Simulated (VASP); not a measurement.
A convergence study with VASP on KZnF3 (cubic perovskite): one setting is varied, all else stays as given below, so the limit is that of these other settings. The cell's lengths are 1 % over those of the tabulated start and one atom is moved, so it is off equilibrium.

```
KZnF3
1.0
    4.09050     0.00000     0.00000
    0.00000     4.09050     0.00000
    0.00000     0.00000     4.09050
K Zn F
1 1 3
Direct
  0.00000   0.00000   0.00000
  0.50000   0.50000   0.50000
  0.50000   0.00000   0.50000
  0.00000   0.50000   0.50000
  0.51482   0.50000   0.00000
```

Calculation: PBE GGA, VASP's PBE PAW potentials (set 64) (plane waves; VASP 6.6.1). The tightest run used: 1000 eV cut-off, 6×6×6 Γ-centred mesh, Gaussian smearing of 0.050 eV, potentials K_sv Zn F.

Gaps are read on the run's mesh, which can miss a band edge.

**Question.** The settings run are ENCUT = 250; ENCUT = 300; ENCUT = 350; ENCUT = 400; ENCUT = 450; ENCUT = 500; ENCUT = 550; ENCUT = 600; ENCUT = 650; ENCUT = 700; ENCUT = 750; ENCUT = 800; ENCUT = 850; ENCUT = 1000. From which on does the energy per atom stay within 0.005 eV/atom of the tightest run?

**Answer.** From ENCUT = 450 on: it is off by 0.0013 there and by no more than 0.005 in any finer run, while ENCUT = 400 is off by 0.0078.
```csv
setting,E (eV/atom),pressure (GPa),largest force (eV/Å),gap on the mesh (eV),plane waves,difference judged (eV/atom)
ENCUT = 250,-4.2426,-121.75,0.091,3.830,630,0.1773
ENCUT = 300,-4.1436,-54.51,0.084,3.736,840,0.0784
ENCUT = 350,-4.0912,-20.64,0.135,3.754,1064,0.0260
ENCUT = 400,-4.0731,-5.67,0.115,3.728,1261,0.0078
ENCUT = 450,-4.0640,0.29,0.113,3.720,1503,0.0013
ENCUT = 500,-4.0620,2.18,0.114,3.717,1755,0.0032
ENCUT = 550,-4.0623,2.38,0.114,3.717,2016,0.0029
ENCUT = 600,-4.0632,2.24,0.114,3.718,2301,0.0020
ENCUT = 650,-4.0640,2.10,0.114,3.719,2601,0.0012
ENCUT = 700,-4.0647,2.21,0.114,3.720,2904,0.0006
ENCUT = 750,-4.0650,2.31,0.114,3.721,3218,0.0003
ENCUT = 800,-4.0652,2.45,0.114,3.721,3544,0.0000
ENCUT = 850,-4.0652,2.50,0.114,3.721,3900,0.0000
ENCUT = 1000,-4.0652,2.58,0.114,3.721,4948,0.0000
```

Left out are rungs that failed or repeat a setting and relaxations that didn't move; long series are thinned to 24 rows.

The compound is KZnF3 in the cubic perovskite structure. The cell was not relaxed at this level, it is distorted from the ideal structure.
